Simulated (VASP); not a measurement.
Output of a VASP run:

### OSZICAR
```
       N       E                     dE             d eps       ncg     rms          rms(c)
DAV:   1     0.105216233354E+03    0.10522E+03   -0.74006E+03  2610   0.125E+03
DAV:   2    -0.567160548681E+00   -0.10578E+03   -0.10290E+03  2700   0.298E+02
DAV:   3    -0.770081135559E+01   -0.71337E+01   -0.70964E+01  3375   0.854E+01
DAV:   4    -0.787586810001E+01   -0.17506E+00   -0.17497E+00  2956   0.151E+01
DAV:   5    -0.788356418354E+01   -0.76961E-02   -0.76956E-02  3725   0.272E+00    0.471E+00
DAV:   6    -0.762067333997E+01    0.26289E+00   -0.46226E-01  3813   0.130E+01    0.266E+00
DAV:   7    -0.759419492271E+01    0.26478E-01   -0.15656E-01  3694   0.397E+00    0.729E-01
DAV:   8    -0.759494841463E+01   -0.75349E-03   -0.15008E-02  3180   0.181E+00    0.234E-01
DAV:   9    -0.759559484276E+01   -0.64643E-03   -0.13406E-03  3106   0.443E-01    0.128E-01
DAV:  10    -0.759571733091E+01   -0.12249E-03   -0.20561E-04  3616   0.216E-01    0.878E-02
DAV:  11    -0.759575583594E+01   -0.38505E-04   -0.14109E-04  2780   0.150E-01    0.688E-02
DAV:  12    -0.759575767257E+01   -0.18366E-05   -0.12187E-05  2790   0.323E-02    0.147E-02
DAV:  13    -0.759575788769E+01   -0.21512E-06   -0.27786E-06  3260   0.107E-02
   1 F= -.75957579E+01 E0= -.75957576E+01  d E =-.671161E-06
```

File OUTCAR:
```
------------------------ aborting loop because EDIFF is reached ----------------------------------------
  FORCE on cell =-STRESS in cart. coord.  units (eV):
  Direction    XX          YY          ZZ          XY          YZ          ZX
  --------------------------------------------------------------------------------------
  Total        1.6020300      1.8303043      2.0708498      0.0000000     -0.9245624      0.0000000
  in kB       47.2604668     53.9946409     61.0908226      0.0000000    -27.2749260      0.0000000
  external PRESSURE =      54.1153101 kB  Pullay stress =       0.0000000 kB
  volume of cell :       54.31
      direct lattice vectors                 reciprocal lattice vectors
     0.000000000  3.022356000  2.942427000    -0.163745019  0.165433854  0.169927750
     3.053528000  0.000000000  2.942427000     0.163745019 -0.165433854  0.169927750
     3.053528000  3.022356000  0.000000000     0.163745019  0.165433854 -0.169927750
  FREE ENERGIE OF THE ION-ELECTRON SYSTEM (eV)
  ---------------------------------------------------
  free  energy   TOTEN  =        -7.5957578877 eV

  energy  without entropy=       -7.5957572165  energy(sigma->0) =       -7.59575755
```
(Selected blocks of OUTCAR.)

### POSCAR
```
InAs
1
    0.0000000000     3.0223560000     2.9424270000
    3.0535280000     0.0000000000     2.9424270000
    3.0535280000     3.0223560000     0.0000000000
In As
1 1
Direct
  0.0000000000   0.0000000000   0.0000000000
  0.2344710000   0.2655290000   0.2655290000
```

Problem. Reconstruct the remaining input files.

Solution. One answer among several that fit: the input of the run itself, PBE GGA, plane waves, VASP's PBE PAW potentials (set 64).

### KPOINTS
```
Automatic mesh
0
Gamma
7 7 7
0 0 0
```

**INCAR**
```
! general
SYSTEM =InAs
PREC   =Accurate
ENCUT  =400   ! plane-wave cut-off (eV)
LREAL  =.FALSE.
LASPH  =.TRUE.   ! aspherical one-centre terms

! electronic loop
EDIFF  =1E-6
NELM   =100
ALGO   =Normal   ! blocked Davidson
LMAXMIX=4

! smearing
ISMEAR =0   ! Gaussian
SIGMA  =0.05

! functional
GGA    =PE   ! PBE

! ions
ISIF   =2   ! forces and stress, cell fixed

! output
LWAVE  =.FALSE.
LCHARG =.FALSE.
```

POTCAR, in this order: In_d As (PBE.64 set). Program: vasp_std.

The compound is InAs in the zinc blende structure. The cell was not relaxed at this level, atoms are displaced from their ideal sites.
